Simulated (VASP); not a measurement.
Level of theory: LDA (Ceperley-Alder, Perdew-Zunger), VASP's LDA PAW potentials (set 64) (plane waves; VASP 6.6.1).

The input files of a VASP run:

### POSCAR
```
ZrS2
1
    1.7989621154    -3.1158938059     0.0000000000
    1.7989621154     3.1158938059     0.0000000000
    0.0000000000     0.0000000000     5.6430715801
Zr S
1 2
Direct
  0.0000000000   0.0000000000   0.0000000000
  0.3333330000   0.6666670000   0.2571723450
  0.6666670000   0.3333330000   0.7428276550
```

KPOINTS:
```
k-points along high-symmetry lines
10
Line-mode
Reciprocal
  0.000000   0.000000   0.000000 ! GAMMA
  0.500000  -0.000000   0.000000 ! M

  0.500000  -0.000000   0.000000 ! M
  0.333333   0.333333   0.000000 ! K

  0.333333   0.333333   0.000000 ! K
  0.000000   0.000000   0.000000 ! GAMMA

  0.000000   0.000000   0.000000 ! GAMMA
  0.000000   0.000000   0.500000 ! A

  0.000000   0.000000   0.500000 ! A
  0.500000  -0.000000   0.500000 ! L

  0.500000  -0.000000   0.500000 ! L
  0.333333   0.333333   0.500000 ! H

  0.333333   0.333333   0.500000 ! H
  0.000000   0.000000   0.500000 ! A

  0.500000  -0.000000   0.500000 ! L
  0.500000  -0.000000   0.000000 ! M

  0.333333   0.333333   0.500000 ! H
  0.333333   0.333333   0.000000 ! K
```

### INCAR
```
ALGO = Normal
ENCUT = 520   ! plane-wave cut-off (eV)
ISMEAR = 0   ! Gaussian
SYSTEM = ZrS2
LASPH = .TRUE.
EDIFF = 1E-7   ! SCF stop (eV)
LMAXMIX = 4
LREAL = .FALSE.   ! projection in real space or not
LWAVE = .FALSE.
PREC = Accurate
NELM = 100   ! most electronic steps
LCHARG = .FALSE.
SIGMA = 0.05   ! width (eV)
LORBIT = 11
ICHARG = 11
```

POTCAR, in this order: Zr_sv S (LDA.64 set). Program: vasp_std. Read from the step before: CHGCAR.

The run wrote:

OSZICAR:
```
       N       E                     dE             d eps       ncg     rms          rms(c)
DAV:   1     0.168471047818E+03    0.16847E+03   -0.12376E+04  2880   0.140E+03
DAV:   2    -0.135284321664E+02   -0.18200E+03   -0.17984E+03  3840   0.320E+02
DAV:   3    -0.225971393932E+02   -0.90687E+01   -0.89609E+01  5192   0.645E+01
DAV:   4    -0.227614144957E+02   -0.16428E+00   -0.16425E+00  3744   0.824E+00
DAV:   5    -0.227661310479E+02   -0.47166E-02   -0.47165E-02  4712   0.107E+00
DAV:   6    -0.227661826340E+02   -0.51586E-04   -0.51585E-04  3872   0.130E-01
DAV:   7    -0.227661840734E+02   -0.14394E-05   -0.14399E-05  4664   0.159E-02
DAV:   8    -0.227661840942E+02   -0.20865E-07   -0.20859E-07  3704   0.220E-03
   1 F= -.22766184E+02 E0= -.22766184E+02  d E =-.217010E-11
```

### OUTCAR
```
 val. band max:        5.5386095506   @ k =   0.0000   0.0000   0.0000

 cond. band min:       5.9944570450   @ k =   0.5000   0.0000   0.5000



 k-point     1 :       0.0000    0.0000    0.0000
  band No.  band energies     occupation
      1     -43.2302      2.00000
      2     -21.4931      2.00000
      3     -21.3109      2.00000
      4     -21.3109      2.00000
      5      -7.6355      2.00000
      6      -5.8466      2.00000
      7       0.4356      2.00000
      8       2.4325      2.00000
      9       2.4325      2.00000
     10       5.2885      2.00000
     11       5.2885      2.00000
     12       5.5386      2.00000
     13       6.8213      0.00000
     14       6.8213      0.00000
     15       7.5126      0.00000
     16      10.1718      0.00000

 k-point     2 :       0.0556    0.0000    0.0000
  band No.  band energies     occupation
      1     -43.2294      2.00000
      2     -21.4909      2.00000
      3     -21.3213      2.00000
      4     -21.3131      2.00000
      5      -7.5993      2.00000
      6      -5.8577      2.00000
      7       0.4839      2.00000
      8       2.3983      2.00000
      9       2.4545      2.00000
     10       5.0249      2.00000
     11       5.1675      2.00000
     12       5.5310      2.00000
     13       6.8765      0.00000
     14       6.9538      0.00000
     15       7.5455      0.00000
     16      10.0181      0.00000

 k-point     3 :       0.1111    0.0000    0.0000
  band No.  band energies     occupation
      1     -43.2271      2.00000
      2     -21.4843      2.00000
      3     -21.3513      2.00000
      4     -21.3194      2.00000
      5      -7.4935      2.00000
      6      -5.8895      2.00000
      7       0.6258      2.00000
      8       2.3140      2.00000
      9       2.5159      2.00000
     10       4.4202      2.00000
     11       4.8999      2.00000
     12       5.4727      2.00000
     13       6.8973      0.00000
     14       7.2504      0.00000
...
```

The density is held fixed in this step, so its total energy and stress have no physical meaning.

The compound is ZrS2 in the 1T layered structure. It was relaxed first, which changed the volume by -6 %.
